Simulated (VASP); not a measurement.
# Si (P6_3/mmc) in VASP: further runs

The runs below take Si through single point, relaxation of cell and atoms, with PBEsol.

All numbers are computed with VASP 6.6.1; they aren't measurements. Logs are shortened: lines on timing, memory, paths and dates and some standing lists are left out, and cuts for length are marked.

### Step 1. The cell of the first run

The structure is hexagonal, space group P6_3/mmc (No. 194). The conventional cell has a = 3.458 Å, b = 3.458 Å, c = 3.876 Å, α = 90.00°, β = 90.00°, γ = 120.00°. Within 2.6 Å of Si (site symmetry -6m2) lie 5 Si at 1.94 to 2.00 Å. Si (site symmetry -6m2) has 3 Si at 2.00 Å within 2.6 Å.

### Step 2. Single point, PBEsol

Input file INCAR:

```
ALGO = Normal
EDIFF = 1E-7
ENCUT = 520
GGA = PS
ISIF = 2
ISMEAR = -1
LASPH = True
LCHARG = False
LREAL = False
LWAVE = False
NBANDS = 16
NELM = 80
PREC = Accurate
SIGMA = 0.1
```

Input file KPOINTS:

```
k-points
0
Gamma
  12 12 4
```

Input file POSCAR:

```
Si
1.0
    3.4583819213      0.0000000000      0.0000000000
   -1.7291909606      2.9950465998      0.0000000000
    0.0000000000      0.0000000000      3.8764937917
Si
4
Direct
    0.0000000000      0.0000000000      0.2500000000
    0.0000000000      0.0000000000      0.7500000000
    0.3333333333      0.6666666667      0.2500000000
    0.6666666667      0.3333333333      0.7500000000
```

Potentials or basis: VASP PAW PBE potentials, release 64 (Si).

Launch:

```bash
$ cat potpaw_PBE.64/Si/POTCAR > POTCAR
$ mpirun -np 1 vasp_std > vasp.out
```

OUTCAR:

```text
EDIFF = 1E-7
   ENCUT = 520
   GGA = PS
   ISIF = 2
   ISMEAR = -1
   LASPH = True
   LREAL = False
   NELM = 80
   PREC = Accurate

 ion  position               nearest neighbor table
   1  0.000  0.000  0.250-   2 1.94   2 1.94   3 2.00   3 2.00   3 2.00   4 2.78   4 2.78   4 2.78
                             4 2.78   4 2.78   4 2.78
   2  0.000  0.000  0.750-   1 1.94   1 1.94   4 2.00   4 2.00   4 2.00   3 2.78   3 2.78   3 2.78
                             3 2.78   3 2.78   3 2.78
   3  0.333  0.667  0.250-   1 2.00   1 2.00   1 2.00   4 2.78   4 2.78   2 2.78   2 2.78   4 2.78
                             4 2.78   2 2.78   2 2.78   2 2.78   2 2.78   4 2.78   4 2.78
   4  0.667  0.333  0.750-   2 2.00   2 2.00   2 2.00   3 2.78   3 2.78   1 2.78   1 2.78   3 2.78
                             3 2.78   1 2.78   1 2.78   1 2.78   1 2.78   3 2.78   3 2.78

  LATTYP: Found a hexagonal cell.
 ALAT       =     3.4583819213
 C/A-ratio  =     1.1208981194

  Lattice vectors:

 A1 = (   3.4583819213,   0.0000000000,   0.0000000000)
 A2 = (  -1.7291909606,   2.9950465998,   0.0000000000)
 A3 = (   0.0000000000,   0.0000000000,   3.8764937917)

Analysis of symmetry for initial positions (statically):
=====================================================================
 Subroutine PRICEL returns:
 Original cell was already a primitive cell.

 Routine SETGRP: Setting up the symmetry group for a
 hexagonal supercell.

 Subroutine GETGRP returns: Found 24 space group operations
 (whereof 12 operations were pure point group operations)
 out of a pool of 24 trial point group operations.

The static configuration has the point symmetry D_3d.
 The point group associated with its full space group is D_6h.

Analysis of symmetry for dynamics (positions and initial velocities):
=====================================================================
 Subroutine PRICEL returns:
 Original cell was already a primitive cell.

 Routine SETGRP: Setting up the symmetry group for a
 hexagonal supercell.

 Subroutine GETGRP returns: Found 24 space group operations
 (whereof 12 operations were pure point group operations)
 out of a pool of 24 trial point group operations.

The dynamic configuration has the point symmetry D_3d.
 The point group associated with its full space group is D_6h.

 Subroutine INISYM returns: Found 24 space group operations
 (whereof 12 operations are pure point group operations),
 and found     1 'primitive' translations

----------------------------------------------------------------------------------------

                                     Primitive cell

  volume of cell :      40.1528

  direct lattice vectors                    reciprocal lattice vectors
     3.458381921  0.000000000  0.000000000     0.289152564  0.166942311  0.000000000
    -1.729190961  2.995046600  0.000000000     0.000000000  0.333884621  0.000000000
     0.000000000  0.000000000  3.876493792     0.000000000  0.000000000  0.257965072

  length of vectors
     3.458381921  3.458381921  3.876493792     0.333884621  0.333884621  0.257965072

  position of ions in fractional coordinates (direct lattice)
     0.000000000  0.000000000  0.250000000
     0.000000000  0.000000000  0.750000000
     0.333333333  0.666666667  0.250000000
     0.666666667  0.333333333  0.750000000

  ion indices of the primitive-cell ions
   primitive index   ion index
                 1           1
                 2           2
                 3           3
                 4           4

----------------------------------------------------------------------------------------

 KPOINTS: k-points

Automatic generation of k-mesh.
 Grid dimensions read from file:
 generate k-points for:   12   12    4

 Generating k-lattice:

  Cartesian coordinates                     Fractional coordinates (reciprocal lattice)
     0.024096047  0.013911859  0.000000000     0.083333333  0.000000000  0.000000000
     0.000000000  0.027823718  0.000000000     0.000000000  0.083333333  0.000000000
     0.000000000  0.000000000  0.064491268     0.000000000  0.000000000  0.250000000

  Length of vectors
     0.027823718  0.027823718  0.064491268

  Shift w.r.t. Gamma in fractional coordinates (k-lattice)
     0.000000000  0.000000000  0.000000000

 Subroutine IBZKPT returns following result:
 ===========================================

 Found     57 irreducible k-points:

 Following reciprocal coordinates:
            Coordinates               Weight
  0.000000  0.000000  0.000000      1.000000
  0.083333  0.000000  0.000000      6.000000
  0.166667  0.000000  0.000000      6.000000
  0.250000 -0.000000  0.000000      6.000000
  0.333333  0.000000  0.000000      6.000000
  0.416667  0.000000  0.000000      6.000000
[... 16 lines left out ...]
  0.250000 -0.000000  0.250000     12.000000
  0.333333  0.000000  0.250000     12.000000
 [... further k-points ...]
   k-points           NKPTS =     57   k-points in BZ     NKDIM =     57   number of bands    NBANDS=     16
   number of dos      NEDOS =    301   number of ions     NIONS =      4
   total plane-waves  NPLWV =  23520
   dimension x,y,z NGX =    28 NGY =   28 NGZ =   30
   dimension x,y,z NGXF=    56 NGYF=   56 NGZF=   60
   ions per type =               4
   NGX,Y,Z   is equivalent  to a cutoff of  13.46, 13.46, 12.87 a.u.
   NGXF,Y,Z  is equivalent  to a cutoff of  26.92, 26.92, 25.73 a.u.
 SYSTEM =  unknown system
   PREC   = accura    normal or accurate (medium, high low for compatibility)
   ISTART =      0    job   : 0-new  1-cont  2-samecut
   ICHARG =      2    charge: 1-file 2-atom 10-const
   ISPIN  =      1    spin polarized calculation?
   LNONCOLLINEAR =      F non collinear calculations
   LSORBIT =      F    spin-orbit coupling
   LASPH  =      T    aspherical Exc in radial PAW
   ENCUT  =  520.0 eV  38.22 Ry    6.18 a.u.   6.43  6.43  7.21*2*pi/ulx,y,z
   NELM   =     80;   NELMIN=  2; NELMDL= -5     # of ELM steps
   EDIFF  = 0.1E-06   stopping-criterion for ELM
   LREAL  =      F    real-space projection
   EDIFFG = 0.1E-05   stopping-criterion for IOM
   NSW    =      0    number of steps for IOM
   IBRION =     -1    ionic relax: 0-MD 1-quasi-New 2-CG
   NFREE  =      0    steps in history (QN), initial steepest desc. (CG)
   ISIF   =      2    stress and relaxation
   ISYM   =      2    0-nonsym 1-usesym 2-fastsym
   POTIM  = 0.5000    time-step for ionic-motion
   TEBEG  =    0.0;   TEEND  =   0.0 temperature during run
   PSTRESS=    0.0 pullay stress
   NELECT =      16.0000    total number of electrons
   NUPDOWN=      -1.0000    fix difference up-down
   EMIN   =  10.00;   EMAX   =-10.00  energy-range for DOS
   EFERMI =   0.00;   METHOD = LEGACY
   ISMEAR =    -1;   SIGMA  =   0.10  broadening in eV -4-tet -1-fermi 0-gaus
   EFERMI_NEDOS =   21; number of points for ismear=-14 and -15
   IALGO  =     38    algorithm
   IMIX   =      4    mixing-type and parameters
     AMIX     =   0.40;   BMIX     =  1.00
     AMIX_MAG =   1.60;   BMIX_MAG =  1.00
  volume/ion in A,a.u.               =      10.04        67.74
  Fermi-wavevector in a.u.,A,eV,Ry     =   1.204693  2.276539 19.745925  1.451285
  Thomas-Fermi vector in A             =   2.340410
   LORBIT       =      0    0 simple, 1 ext, 2 COOP (PROOUT), +10 PAW based schemes
   GGA     = PS    functional components
   LHFCALC =     F    Hartree Fock is set to
   AEXX    =    0.0000 exact exchange contribution
   IVDW    =     0    specifies the selected vdW correction
   LEPSILON=     F    determine dielectric tensor
   LRPA    =     F    only Hartree local field effects (RPA)
 non-spin polarized calculation
  energy-cutoff  :      520.00
  volume of cell :       40.15
 maximum number of plane-waves:      1119
 NGX is ok and might be reduce to    28
   NGX = 13   NGY = 13   NGZ = 15

 number of electron      15.9999999 magnetization

 Free energy of the ion-electron system (eV)
  ---------------------------------------------------
  ext. energy  EPLUGINS =         0.00000000
  ---------------------------------------------------
  free energy    TOTEN  =       -11.32842739 eV

  energy without entropy =      -11.28767806  energy(sigma->0) =      -11.30805272

 E-fermi :  15.0722     XC(G=0): -12.6084

 val. band max:       14.9604666194   @ k =   0.1667   0.0833   0.0000
 cond. band min:      15.0769498687   @ k =   0.4167   0.1667   0.5000
 fundamental gap:      0.1164832492
 Fermi energy:        15.0721808181

 k-point     1 :       0.0000    0.0000    0.0000
  band No.  band energies     occupation
      1      -2.9250      2.00000
      2       5.7429      2.00000
      3       6.8654      2.00000
      4      10.1981      2.00000
      5      10.1981      2.00000
      6      12.2602      2.00000
[... 8 lines left out ...]
     15      20.7352      0.00000
     16      20.7352      0.00000

 k-point     2 :       0.0833    0.0000    0.0000
  band No.  band energies     occupation
      1      -2.8174      2.00000
      2       5.8368      2.00000
      3       6.9557      2.00000
      4       9.2280      2.00000
      5       9.7923      2.00000
      6      12.1499      2.00000
[... 8 lines left out ...]
     15      20.9461      0.00000
     16      21.2728      0.00000

 k-point     3 :       0.1667    0.0000    0.0000
  band No.  band energies     occupation
      1      -2.4960      2.00000
      2       6.1160      2.00000
      3       7.0988      2.00000
      4       7.6502      2.00000
      5       9.1071      2.00000
      6      11.6223      2.00000
[... 8 lines left out ...]
     15      21.1773      0.00000
     16      22.4291      0.00000

 k-point     4 :       0.2500   -0.0000    0.0000
  band No.  band energies     occupation
      1      -1.9661      2.00000
      2       5.6662      2.00000
      3       6.5708      2.00000
      4       7.7823      2.00000
      5       8.4992      2.00000
      6      11.0405      2.00000
[... 8 lines left out ...]
     15      22.5337      0.00000
     16      23.8680      0.00000
[... 324 lines left out ...]
 k-point    22 :       0.1667    0.0000    0.2500
  band No.  band energies     occupation
      1      -1.9021      2.00000
      2       2.7332      2.00000
      3       8.0184      2.00000
      4       9.6214      2.00000
      5      10.9225      2.00000
      6      12.1991      2.00000
[... 8 lines left out ...]
     15      22.5042      0.00000
     16      23.0085      0.00000

 k-point    23 :       0.2500   -0.0000    0.2500
  band No.  band energies     occupation
      1      -1.3750      2.00000
      2       3.2282      2.00000
      3       6.2701      2.00000
      4       9.0213      2.00000
      5      10.0813      2.00000
      6      12.0303      2.00000
[... 8 lines left out ...]
     15      23.0212      0.00000
     16      23.1786      0.00000

 k-point    24 :       0.3333    0.0000    0.2500
  band No.  band energies     occupation
      1      -0.6546      2.00000
      2       3.8506      2.00000
      3       4.6910      2.00000
      4       8.5722      2.00000
      5       8.8157      2.00000
      6      11.3779      2.00000
[... 8 lines left out ...]
     15      23.7331      0.00000
     16      24.5995      0.00000

 [... further k-points ...]
[... 5 lines left out ...]
  --------------------------------------------------------------------------------------
  -------------------------------------------------------------------------------------
  Total       40.2532881     40.2532881     40.2193863      0.0000000      0.0000000      0.0000000
  in kB     1606.1877694   1606.1877694   1604.8350188      0.0000000      0.0000000      0.0000000
  external PRESSURE =    1605.7368525 kB  Pullay stress =       0.0000000 kB

 VOLUME and BASIS-vectors are now :
 -----------------------------------------------------------------------------
  energy-cutoff  :      520.00
  volume of cell :       40.15
      direct lattice vectors                 reciprocal lattice vectors
     3.458381921  0.000000000  0.000000000     0.289152564  0.166942311  0.000000000
    -1.729190961  2.995046600  0.000000000     0.000000000  0.333884621  0.000000000
     0.000000000  0.000000000  3.876493792     0.000000000  0.000000000  0.257965072

 POSITION                                       TOTAL-FORCE (eV/Angst)
 -----------------------------------------------------------------------------------
      0.00000      0.00000      0.96912         0.000000     -0.000000     -0.000000
      0.00000      0.00000      2.90737        -0.000000      0.000000     -0.000000
     -0.00000      1.99670      0.96912         0.000000     -0.000000     -0.000000
      1.72919      0.99835      2.90737        -0.000000     -0.000000      0.000000
 -----------------------------------------------------------------------------------
    total drift:                               -0.000000      0.000000     -0.000000

  FREE ENERGIE OF THE ION-ELECTRON SYSTEM (eV)
  ---------------------------------------------------
  free  energy   TOTEN  =       -11.3284273868 eV

  energy  without entropy=      -11.2876780557  energy(sigma->0) =      -11.30805272
```

Wall time 62 s (1 thread of Intel Xeon 8259CL, shared host); peak memory 0.16 GiB.

What came out:

```yaml
Free_energy: -11.3284 eV
Pressure: 160.6 GPa
Band_gap_on_the_k_mesh: zero (band 8 reaches 17.72 eV, above the bottom of band 9 at 12.14 eV)
```

Caveat: the k points lie up to 0.41 Å⁻¹ apart; the PAW data sets were made with another functional, which shifts forces and pressure a little.

### Step 3. Single point, PBEsol

Input file INCAR:

```
SYSTEM = Si
PREC = Accurate
ENCUT = 520
EDIFF = 1E-6
ISMEAR = -1
SIGMA = 0.1
LREAL = .False.
LASPH = .True.
NELM = 80
ALGO = Normal
ISIF = 2
LWAVE = .False.
LCHARG = .False.
GGA = PS
NBANDS = 11
```

Input file KPOINTS:

```
regular mesh
0
Gamma
  18 18 10
  0 0 0
```

Input file POSCAR:

```
Si
1.0
    2.2458577617      0.0000000000      0.0000000000
   -1.1229288809      1.9449698749      0.0000000000
    0.0000000000      0.0000000000      3.8116317558
Si
2
Direct
    0.3333333333      0.6666666667      0.2500000000
    0.6666666667      0.3333333333      0.7500000000
```

Potentials or basis: VASP PAW PBE potentials, release 64 (Si).

Launch:

```bash
$ cat potpaw_PBE.64/Si/POTCAR > POTCAR
$ mpirun -np 1 vasp_std > vasp.out
```

It took 47 s on 1 thread of Intel Xeon 8259CL, shared host; peak memory 0.15 GiB.

The run converged. Its results:

| Property | Result |
| --- | --- |
| Free energy | -7.2291 eV |
| Pressure | 160.6 GPa |
| Band gap on the k mesh | zero (band 4 reaches 31.91 eV, above the bottom of band 5 at 15.50 eV) |

Levels at points of the mesh, in eV from the Fermi level:
```csv
k point,band 1,band 2,band 3,band 4,band 5,band 6,band 7,band 8,band 9
"(0.00, 0.00, 0.00)",-20.27,-11.15,-10.09,13.01,13.35,13.35,14.06,14.06,17.97
"(0.50, 0.00, 0.00)",-11.28,-10.94,-2.71,-2.02,-1.62,-0.63,6.42,9.82,13.42
"(0.00, 0.00, 0.50)",-17.80,-17.80,0.74,0.74,14.36,14.36,14.36,14.36,17.87
"(0.50, 0.00, 0.50)",-9.60,-9.60,-7.69,-7.69,6.86,6.86,8.36,8.36,9.79
```

Caveat: the PAW data sets were made with another functional, which shifts forces and pressure a little.

(Continued in part 2 of 3.)
